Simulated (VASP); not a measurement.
## Sc3TlHg: relaxation of cell and atoms with PBE

Crystal: Sc3TlHg.

```xyz
5
Lattice="4.5827 0.0000 0.0000 0.0000 4.5827 0.0000 0.0000 0.0000 4.5827" Properties=species:S:1:pos:R:3 pbc="T T T"
Sc    0.0000    2.2913    0.0000
Sc    0.0000    0.0000    2.2913
Sc    2.2913    0.0000    0.0000
Tl    0.0000    0.0000    0.0000
Hg    2.2913    2.2913    2.2913
```

The cell was built by a generator and needn't be a form met in nature.

The cell isn't the ideal one: species swapped into the RbAgF3 type (Pm-3m, No. 221).

- Program: VASP 6.6.1
- Task: relaxation of cell and atoms
- Functional: PBE
- Potentials or basis: VASP PAW PBE potentials, release 64 (Sc_sv, Tl_d, Hg)
- Cutoff: 600 eV
- k mesh: 4 × 4 × 4
- Occupations: gaussian, width 0.1 eV
- Spin: no spin polarisation
- Dipole correction: no
- Further INCAR settings: ALGO = Normal; EDIFF = 1e-06; IBRION = 2; EDIFFG = -0.04; NSW = 90; ISIF = 3

```yaml
Relaxed_volume: 31.06 Å³/atom
Relaxed_cell: a = 5.375 Å, b = 5.375 Å, c = 5.375 Å, α = 90.00°, β = 90.00°, γ = 90.00°
Space_group_after_relaxing_to_0.05_Å: Pm-3m (No. 221)
Energy_gained_by_relaxing: 1340.5 meV/atom
Ionic_steps: 3
Pressure_after_relaxing: -0.1 GPa
Band_gap_on_the_k_mesh: none (metal or under the smearing width)
```

The path:
```
step  energy change (eV)  largest force (eV/Å)  pressure (GPa)  volume (Å³)
   1              0.0000                0.0000           55.31        96.24
   2             -4.7701                0.0000           -7.25       221.62
   3             -6.7024                0.0000           -0.09       155.29
```

Final structure:
```
Sc Tl Hg
1.0
     5.37504    0.00000    0.00000
     0.00000    5.37504    0.00000
     0.00000    0.00000    5.37504
Sc Tl Hg
3 1 1
Direct
  0.00000 0.50000 0.00000
  0.00000 0.00000 0.50000
  0.50000 0.00000 0.00000
  0.00000 0.00000 0.00000
  0.50000 0.50000 0.50000
```

Levels at points of the mesh, in eV from the Fermi level:
| k point | band 26 | band 27 | band 28 | band 29 | band 30 | band 31 | band 32 | band 33 |
| --- | --- | --- | --- | --- | --- | --- | --- | --- |
| (0.00, 0.00, 0.00) | -0.54 | -0.54 | -0.06 | -0.06 | 0.25 | 0.25 | 0.25 | 1.44 |
| (0.50, 0.00, 0.00) | -1.28 | -0.76 | -0.76 | 0.04 | 0.04 | 0.37 | 0.56 | 0.96 |
| (0.50, 0.50, 0.00) | -2.81 | -1.18 | -0.22 | -0.22 | 0.05 | 0.80 | 0.80 | 0.87 |
| (0.50, 0.50, 0.50) | -2.54 | -2.54 | -0.25 | -0.25 | -0.25 | 0.72 | 0.72 | 0.88 |

It took 2.5 min on 1 thread of Intel(R) Xeon(R) 6975P-C (Granite Rapids), with other jobs on the host, peak memory 0.26 GiB.

Caveat: the volume moved by over 15 % at a fixed basis, so the end points are rough. Spin-orbit coupling is left out, which matters for the levels of Hg, Tl.
